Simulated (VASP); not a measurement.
# LiHgI3 (Pm-3m) in VASP: single point with LDA

Aim: the single point of LiHgI3 with LDA.

Program: VASP 6.6.1. These are calculated values, not measurements. Logs are shortened: lines on timing, memory, paths and dates and some standing lists are left out, and cuts for length are marked.

### 1 Starting point

Symmetry: Pm-3m, No. 221, cubic system. Conventional cell: a = 6.311 Å, b = 6.311 Å, c = 6.311 Å, α = 90.00°, β = 90.00°, γ = 90.00°. Li (site symmetry m-3m) is surrounded by 12 I at 4.46 Å. Hg (site symmetry m-3m) has 6 I at 3.16 Å as nearest neighbours. I (site symmetry 4/mmm) is surrounded by 2 Hg at 3.16 Å.

The cell was built by a generator and needn't be a form met in nature.

### 2 Single point, LDA

INCAR reads:

```
PREC     = Accurate       # precision mode
ENCUT    = 520            # plane-wave cutoff, eV
EDIFF    = 1E-7           # SCF threshold, eV
ISMEAR   = 0              # smearing method
SIGMA    = 0.1            # smearing width, eV
LREAL    = F              # projectors in reciprocal space
LASPH    = T              # aspherical terms in the spheres
NELM     = 100            # most SCF steps
ALGO     = Normal         # electronic algorithm
ISIF     = 2              # what is computed and relaxed
LWAVE    = F              # write WAVECAR
LCHARG   = T              # write CHGCAR
LELF     = T              # ELF
LVHAR    = T            
NBANDS   = 26             # bands
```

KPOINTS reads:

```
regular mesh
0
Gamma
  4 4 4
```

POSCAR reads:

```
LiHgI3
1.0
    6.3112000000      0.0000000000      0.0000000000
    0.0000000000      6.3112000000      0.0000000000
    0.0000000000      0.0000000000      6.3112000000
Li Hg I
1 1 3
Direct
    0.0000000000      0.0000000000      0.0000000000
    0.5000000000      0.5000000000      0.5000000000
    0.5000000000      0.5000000000      0.0000000000
    0.5000000000      0.0000000000      0.5000000000
    0.0000000000      0.5000000000      0.5000000000
```

Potentials or basis: VASP PAW LDA potentials, release 64 (Li_sv, Hg, I).

Run with:

```
cat potpaw_LDA.64/Li_sv/POTCAR potpaw_LDA.64/Hg/POTCAR potpaw_LDA.64/I/POTCAR > POTCAR
mpirun -np 1 vasp_std > vasp.out
```

OUTCAR:

```text
PREC = Accurate
   ENCUT = 520
   EDIFF = 1E-7
   ISMEAR = 0
   LREAL = F
   LASPH = T
   NELM = 100
   ISIF = 2

 ion  position               nearest neighbor table
   1  0.000  0.000  0.000-
   2  0.500  0.500  0.500-   3 3.16   4 3.16   5 3.16   3 3.16   4 3.16   5 3.16
   3  0.500  0.500  0.000-   2 3.16   2 3.16
   4  0.500  0.000  0.500-   2 3.16   2 3.16
   5  0.000  0.500  0.500-   2 3.16   2 3.16

  LATTYP: Found a simple cubic cell.
 ALAT       =     6.3112000000

  Lattice vectors:

 A1 = (   6.3112000000,   0.0000000000,   0.0000000000)
 A2 = (   0.0000000000,   6.3112000000,   0.0000000000)
 A3 = (   0.0000000000,   0.0000000000,   6.3112000000)

Analysis of symmetry for initial positions (statically):
=====================================================================
 Subroutine PRICEL returns:
 Original cell was already a primitive cell.

 Routine SETGRP: Setting up the symmetry group for a
 simple cubic supercell.

 Subroutine GETGRP returns: Found 48 space group operations
 (whereof 48 operations were pure point group operations)
 out of a pool of 48 trial point group operations.

The static configuration has the point symmetry O_h .

Analysis of symmetry for dynamics (positions and initial velocities):
=====================================================================
 Subroutine PRICEL returns:
 Original cell was already a primitive cell.

 Routine SETGRP: Setting up the symmetry group for a
 simple cubic supercell.

 Subroutine GETGRP returns: Found 48 space group operations
 (whereof 48 operations were pure point group operations)
 out of a pool of 48 trial point group operations.

The dynamic configuration has the point symmetry O_h .

 Subroutine INISYM returns: Found 48 space group operations
 (whereof 48 operations are pure point group operations),
 and found     1 'primitive' translations

----------------------------------------------------------------------------------------

                                     Primitive cell

  volume of cell :     251.3830

  direct lattice vectors                    reciprocal lattice vectors
     6.311200000  0.000000000  0.000000000     0.158448473  0.000000000  0.000000000
     0.000000000  6.311200000  0.000000000     0.000000000  0.158448473  0.000000000
     0.000000000  0.000000000  6.311200000     0.000000000  0.000000000  0.158448473

  length of vectors
     6.311200000  6.311200000  6.311200000     0.158448473  0.158448473  0.158448473

  position of ions in fractional coordinates (direct lattice)
     0.000000000  0.000000000  0.000000000
     0.500000000  0.500000000  0.500000000
     0.500000000  0.500000000  0.000000000
     0.500000000  0.000000000  0.500000000
     0.000000000  0.500000000  0.500000000

  ion indices of the primitive-cell ions
   primitive index   ion index
                 1           1
                 2           2
                 3           3
                 4           4
                 5           5

----------------------------------------------------------------------------------------

 KPOINTS: regular mesh

Automatic generation of k-mesh.
 Grid dimensions read from file:
 generate k-points for:    4    4    4

 Generating k-lattice:

  Cartesian coordinates                     Fractional coordinates (reciprocal lattice)
     0.039612118  0.000000000  0.000000000     0.250000000  0.000000000  0.000000000
     0.000000000  0.039612118  0.000000000     0.000000000  0.250000000  0.000000000
     0.000000000  0.000000000  0.039612118     0.000000000  0.000000000  0.250000000

  Length of vectors
     0.039612118  0.039612118  0.039612118

  Shift w.r.t. Gamma in fractional coordinates (k-lattice)
     0.000000000  0.000000000  0.000000000

 Subroutine IBZKPT returns following result:
 ===========================================

 Found     10 irreducible k-points:

 Following reciprocal coordinates:
            Coordinates               Weight
  0.000000  0.000000  0.000000      1.000000
  0.250000  0.000000  0.000000      6.000000
  0.500000  0.000000  0.000000      3.000000
  0.250000  0.250000  0.000000     12.000000
  0.500000  0.250000  0.000000     12.000000
  0.500000  0.500000  0.000000      3.000000
  0.250000  0.250000  0.250000      8.000000
  0.500000  0.250000  0.250000     12.000000
  0.500000  0.500000  0.250000      6.000000
  0.500000  0.500000  0.500000      1.000000
   k-points           NKPTS =     10   k-points in BZ     NKDIM =     10   number of bands    NBANDS=     26
   number of dos      NEDOS =    301   number of ions     NIONS =      5
   total plane-waves  NPLWV = 110592
   dimension x,y,z NGX =    48 NGY =   48 NGZ =   48
   dimension x,y,z NGXF=    96 NGYF=   96 NGZF=   96
   ions per type =               1   1   3
   NGX,Y,Z   is equivalent  to a cutoff of  12.64, 12.64, 12.64 a.u.
   NGXF,Y,Z  is equivalent  to a cutoff of  25.29, 25.29, 25.29 a.u.
 SYSTEM =  unknown system
   PREC   = accura    normal or accurate (medium, high low for compatibility)
   ISTART =      0    job   : 0-new  1-cont  2-samecut
   ICHARG =      2    charge: 1-file 2-atom 10-const
   ISPIN  =      1    spin polarized calculation?
   LNONCOLLINEAR =      F non collinear calculations
   LSORBIT =      F    spin-orbit coupling
   LASPH  =      T    aspherical Exc in radial PAW
   ENCUT  =  520.0 eV  38.22 Ry    6.18 a.u.  11.73 11.73 11.73*2*pi/ulx,y,z
   NELM   =    100;   NELMIN=  2; NELMDL= -5     # of ELM steps
   EDIFF  = 0.1E-06   stopping-criterion for ELM
   LREAL  =      F    real-space projection
   EDIFFG = 0.1E-05   stopping-criterion for IOM
   NSW    =      0    number of steps for IOM
   IBRION =     -1    ionic relax: 0-MD 1-quasi-New 2-CG
   NFREE  =      0    steps in history (QN), initial steepest desc. (CG)
   ISIF   =      2    stress and relaxation
   ISYM   =      2    0-nonsym 1-usesym 2-fastsym
   POTIM  = 0.5000    time-step for ionic-motion
   TEBEG  =    0.0;   TEEND  =   0.0 temperature during run
   PSTRESS=    0.0 pullay stress
   NELECT =      36.0000    total number of electrons
   NUPDOWN=      -1.0000    fix difference up-down
   EMIN   =  10.00;   EMAX   =-10.00  energy-range for DOS
   EFERMI =   0.00;   METHOD = LEGACY
   ISMEAR =     0;   SIGMA  =   0.10  broadening in eV -4-tet -1-fermi 0-gaus
   EFERMI_NEDOS =   21; number of points for ismear=-14 and -15
   IALGO  =     38    algorithm
   IMIX   =      4    mixing-type and parameters
     AMIX     =   0.40;   BMIX     =  1.00
     AMIX_MAG =   1.60;   BMIX_MAG =  1.00
  volume/ion in A,a.u.               =      50.28       339.28
  Fermi-wavevector in a.u.,A,eV,Ry     =   0.856506  1.618562  9.981267  0.733602
  Thomas-Fermi vector in A             =   1.973418
   LORBIT       =      0    0 simple, 1 ext, 2 COOP (PROOUT), +10 PAW based schemes
   GGA     = CA    functional components
   LHFCALC =     F    Hartree Fock is set to
   AEXX    =    0.0000 exact exchange contribution
   IVDW    =     0    specifies the selected vdW correction
   LEPSILON=     F    determine dielectric tensor
   LRPA    =     F    only Hartree local field effects (RPA)
 non-spin polarized calculation
 Gauss-broadening in eV      SIGMA  =   0.10
  energy-cutoff  :      520.00
  volume of cell :      251.38
 maximum number of plane-waves:      6816
 NGX is ok and might be reduce to    48
   NGX = 23   NGY = 23   NGZ = 23

 number of electron      35.9999988 magnetization

 Free energy of the ion-electron system (eV)
  ---------------------------------------------------
  ext. energy  EPLUGINS =         0.00000000
  ---------------------------------------------------
  free energy    TOTEN  =        -9.80770014 eV

  energy without entropy =       -9.80021888  energy(sigma->0) =       -9.80395951

 E-fermi :  -0.3602     XC(G=0):  -6.9175

 val. band max:       -0.4395067070   @ k =   0.5000   0.5000   0.5000
 cond. band min:      -0.2578428489   @ k =   0.2500   0.0000   0.0000
 fundamental gap:      0.1816638581
 Fermi energy:        -0.3601528615

 k-point     1 :       0.0000    0.0000    0.0000
  band No.  band energies     occupation
      1     -48.1612      2.00000
      2     -11.8791      2.00000
      3     -11.4851      2.00000
      4     -11.4851      2.00000
      5      -6.1322      2.00000
      6      -6.1322      2.00000
[... 18 lines left out ...]
     25       5.3172      0.00000
     26       5.9661      0.00000

 k-point     2 :       0.2500    0.0000    0.0000
  band No.  band energies     occupation
      1     -48.1612      2.00000
      2     -11.8239      2.00000
      3     -11.5088      2.00000
      4     -11.4840      2.00000
      5      -6.2404      2.00000
      6      -6.1416      2.00000
[... 18 lines left out ...]
     25       6.1494      0.00000
     26       6.1697      0.00000

 k-point     3 :       0.5000    0.0000    0.0000
  band No.  band energies     occupation
      1     -48.1612      2.00000
      2     -11.7539      2.00000
      3     -11.5464      2.00000
      4     -11.4829      2.00000
      5      -6.4315      2.00000
      6      -6.1509      2.00000
[... 18 lines left out ...]
     25       6.4858      0.00000
     26       6.6292      0.00000

 k-point     4 :       0.2500    0.2500    0.0000
  band No.  band energies     occupation
      1     -48.1612      2.00000
      2     -11.7698      2.00000
      3     -11.5142      2.00000
      4     -11.4977      2.00000
      5      -6.2997      2.00000
      6      -6.1607      2.00000
[... 18 lines left out ...]
     25       6.0676      0.00000
     26       6.4417      0.00000
[... 90 lines left out ...]
      1     -48.1612      2.00000
      2     -11.6509      2.00000
      3     -11.5430      2.00000
      4     -11.5114      2.00000
      5      -6.4553      2.00000
      6      -6.2988      2.00000
[... 18 lines left out ...]
     25       5.3721      0.00000
     26       5.6059      0.00000

 k-point     9 :       0.5000    0.5000    0.2500
  band No.  band energies     occupation
      1     -48.1612      2.00000
      2     -11.5810      2.00000
      3     -11.5412      2.00000
      4     -11.5412      2.00000
      5      -6.4989      2.00000
      6      -6.3943      2.00000
[... 18 lines left out ...]
     25       4.7706      0.00000
     26       5.1262      0.00000

 k-point    10 :       0.5000    0.5000    0.5000
  band No.  band energies     occupation
      1     -48.1612      2.00000
      2     -11.5395      2.00000
      3     -11.5395      2.00000
      4     -11.5395      2.00000
      5      -6.4988      2.00000
      6      -6.4988      2.00000
[... 18 lines left out ...]
     25       5.1483      0.00000
     26       5.1483      0.00000

------------------------ aborting loop because EDIFF is reached ----------------------------------------

  FORCE on cell =-STRESS in cart. coord.  units (eV):
  Direction    XX          YY          ZZ          XY          YZ          ZX
  --------------------------------------------------------------------------------------
  -------------------------------------------------------------------------------------
  Total       -5.3829795     -5.3829795     -5.3829795      0.0000000     -0.0000000      0.0000000
  in kB      -34.3081643    -34.3081643    -34.3081643      0.0000000     -0.0000000      0.0000000
  external PRESSURE =     -34.3081643 kB  Pullay stress =       0.0000000 kB

 VOLUME and BASIS-vectors are now :
 -----------------------------------------------------------------------------
  energy-cutoff  :      520.00
  volume of cell :      251.38
      direct lattice vectors                 reciprocal lattice vectors
     6.311200000  0.000000000  0.000000000     0.158448473  0.000000000  0.000000000
     0.000000000  6.311200000  0.000000000     0.000000000  0.158448473  0.000000000
     0.000000000  0.000000000  6.311200000     0.000000000  0.000000000  0.158448473

 POSITION                                       TOTAL-FORCE (eV/Angst)
 -----------------------------------------------------------------------------------
      0.00000      0.00000      0.00000         0.000000      0.000000      0.000000
      3.15560      3.15560      3.15560         0.000000      0.000000      0.000000
      3.15560      3.15560      0.00000         0.000000      0.000000      0.000000
      3.15560      0.00000      3.15560         0.000000      0.000000      0.000000
      0.00000      3.15560      3.15560         0.000000      0.000000      0.000000
 -----------------------------------------------------------------------------------
    total drift:                                0.000000     -0.000000     -0.000000

  FREE ENERGIE OF THE ION-ELECTRON SYSTEM (eV)
  ---------------------------------------------------
  free  energy   TOTEN  =        -9.8077001437 eV

  energy  without entropy=       -9.8002188764  energy(sigma->0) =       -9.80395951
```

It took 64 s on 1 thread of Intel Xeon Platinum 8259CL at 2.50GHz (Skylake/Cascade Lake), shared host; peak memory 0.29 GiB.

What came out:

- Free energy: -9.8077 eV
- Band gap on the k mesh: none (metal or under the smearing width)

Levels at points of the mesh, in eV from the Fermi level:
| k point | band 15 | band 16 | band 17 | band 18 | band 19 | band 20 | band 21 | band 22 |
| --- | --- | --- | --- | --- | --- | --- | --- | --- |
| (0.00, 0.00, 0.00) | -0.69 | -0.69 | -0.56 | -0.56 | -0.56 | 2.25 | 5.61 | 5.61 |
| (0.50, 0.00, 0.00) | -0.87 | -0.81 | -0.60 | -0.60 | 1.28 | 3.32 | 3.86 | 5.10 |
| (0.50, 0.50, 0.00) | -0.84 | -0.84 | -0.16 | -0.09 | 2.22 | 3.43 | 4.55 | 4.55 |
| (0.50, 0.50, 0.50) | -0.16 | -0.16 | -0.08 | -0.08 | 2.70 | 3.06 | 3.99 | 3.99 |

Caveat: the cutoff is under 1.25 times the usual one of these potentials, so pressure, stress and relaxed cells hold a basis-set (Pulay) error.
